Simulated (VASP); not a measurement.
Method: PBE GGA, VASP's PBE PAW potentials (set 64) (plane waves; VASP).

A VASP calculation is set up with these files.

INCAR:
```
SYSTEM = ZnS
PREC = Accurate
ENCUT = 150
EDIFF = 1E-04
NELM = 100
ALGO = Normal
LREAL = Auto
LASPH = .TRUE.
ISMEAR = -1
SIGMA = 0.02
GGA = PE
LMAXMIX = 4
LWAVE = .FALSE.
LCHARG = .FALSE.
ISIF = 2
```

File KPOINTS:
```
Automatic mesh
0
Gamma
4 4 4
0 0 0
```

**POSCAR**
```
ZnS
1
    3.8455550000     0.0000000000     0.0000000000
   -1.9227770000     3.3303480000     0.0000000000
    0.0000000000     0.0000000000    44.0316870000
Zn S
14 14
Direct
  0.6666670000   0.3333330000   0.0715000000
  0.3333330000   0.6666670000   0.5715000000
  0.0000000000   0.0000000000   0.6429000000
  0.0000000000   0.0000000000   0.1429000000
  0.3333330000   0.6666670000   0.7857000000
  0.6666670000   0.3333330000   0.2857000000
  0.0000000000   0.0000000000   0.3572000000
  0.0000000000   0.0000000000   0.8572000000
  0.6666670000   0.3333330000   0.9286000000
  0.3333330000   0.6666670000   0.4286000000
  0.3333330000   0.6666670000   0.2143000000
  0.6666670000   0.3333330000   0.7143000000
  0.3333330000   0.6666670000   0.0000000000
  0.6666670000   0.3333330000   0.5000000000
  0.3333330000   0.6666670000   0.4820000000
  0.6666670000   0.3333330000   0.9820000000
  0.3333330000   0.6666670000   0.0536000000
  0.6666670000   0.3333330000   0.5536000000
  0.6666670000   0.3333330000   0.3393000000
  0.3333330000   0.6666670000   0.8393000000
  0.0000000000   0.0000000000   0.4107000000
  0.0000000000   0.0000000000   0.9107000000
  0.6666670000   0.3333330000   0.7678000000
  0.3333330000   0.6666670000   0.2678000000
  0.0000000000   0.0000000000   0.1964000000
  0.0000000000   0.0000000000   0.6964000000
  0.6666670000   0.3333330000   0.1250000000
  0.3333330000   0.6666670000   0.6250000000
```

POTCAR, in this order: Zn S (PBE.64 set). Program: vasp_std.

Output of the run:

**OSZICAR**
```
       N       E                     dE             d eps       ncg     rms          rms(c)
DAV:   1     0.893689299005E+03    0.89369E+03   -0.59479E+04  3720   0.649E+02
DAV:   2     0.205111024132E+02   -0.87318E+03   -0.84133E+03  3980   0.198E+02
DAV:   3    -0.389493813298E+02   -0.59460E+02   -0.58944E+02  4083   0.508E+01
DAV:   4    -0.399805977346E+02   -0.10312E+01   -0.10279E+01  4120   0.711E+00
DAV:   5    -0.399959456561E+02   -0.15348E-01   -0.15333E-01  4120   0.782E-01    0.801E+01
DAV:   6     0.351986646367E+01    0.43516E+02   -0.16640E+02  3687   0.890E+01    0.408E+01
DAV:   7    -0.603989082727E+00   -0.41239E+01   -0.54269E+01  3904   0.171E+01    0.239E+01
DAV:   8     0.286122189762E+00    0.89011E+00   -0.42984E+00  3814   0.752E+00    0.336E+00
DAV:   9     0.279122567343E+00   -0.69996E-02   -0.49276E-01  3904   0.161E+00    0.382E+00
DAV:  10     0.280213449529E+00    0.10909E-02   -0.16955E-02  4170   0.327E-01    0.503E+00
DAV:  11     0.274011106070E+00   -0.62023E-02   -0.40392E-02  3913   0.387E-01    0.614E-01
DAV:  12     0.275136540229E+00    0.11254E-02   -0.31354E-03  3880   0.129E-01    0.406E-01
DAV:  13     0.275535972629E+00    0.39943E-03   -0.38860E-04  3289   0.364E-02    0.272E-01
DAV:  14     0.275901461435E+00    0.36549E-03   -0.14488E-03  3216   0.663E-02    0.938E-02
DAV:  15     0.275891158104E+00   -0.10303E-04   -0.10702E-04  2400   0.233E-02
   1 F= 0.27589116E+00 E0= 0.27589116E+00  d E =-.243778E-10
```

### OUTCAR
```
------------------------ aborting loop because EDIFF is reached ----------------------------------------
  FORCE on cell =-STRESS in cart. coord.  units (eV):
  Direction    XX          YY          ZZ          XY          YZ          ZX
  --------------------------------------------------------------------------------------
  Total     -798.1067201   -798.1065660   -806.7116411     -0.0001198      0.0000000      0.0000000
  in kB    -2267.5537011  -2267.5532631  -2292.0017103     -0.0003404      0.0000000      0.0000000
  external PRESSURE =   -2275.7028915 kB  Pullay stress =       0.0000000 kB
  volume of cell :      563.92
      direct lattice vectors                 reciprocal lattice vectors
     3.845555000  0.000000000  0.000000000     0.260040488  0.150134421  0.000000000
    -1.922777000  3.330348000  0.000000000     0.000000000  0.300268921  0.000000000
     0.000000000  0.000000000 44.031687000     0.000000000  0.000000000  0.022710917
  FREE ENERGIE OF THE ION-ELECTRON SYSTEM (eV)
  ---------------------------------------------------
  free  energy   TOTEN  =         0.2758911581 eV

  energy  without entropy=        0.2758911581  energy(sigma->0) =        0.27589116
```
(Selected blocks of OUTCAR.)

The cut-off of 150 eV is far too low for ZnS with these potentials. The positive total energy and the huge negative pressure are artefacts of the small basis, not properties of the crystal, though the SCF loop converged. The stress carries a large Pulay error, which would pull relaxed volumes low.

The structure comes from a computed database's ZnS entry; how it stands against other phases isn't given here. The cell was not relaxed at this level. The k-mesh is coarse (spacing up to 0.47 per Å, 2π included), so the numbers may not be converged in it. The run is one of a series of settings (EDIFF = 1E-04, ENCUT = 150, KPOINTS 4×4×4 Γ-centred mesh against the base run), some of them coarse on purpose.
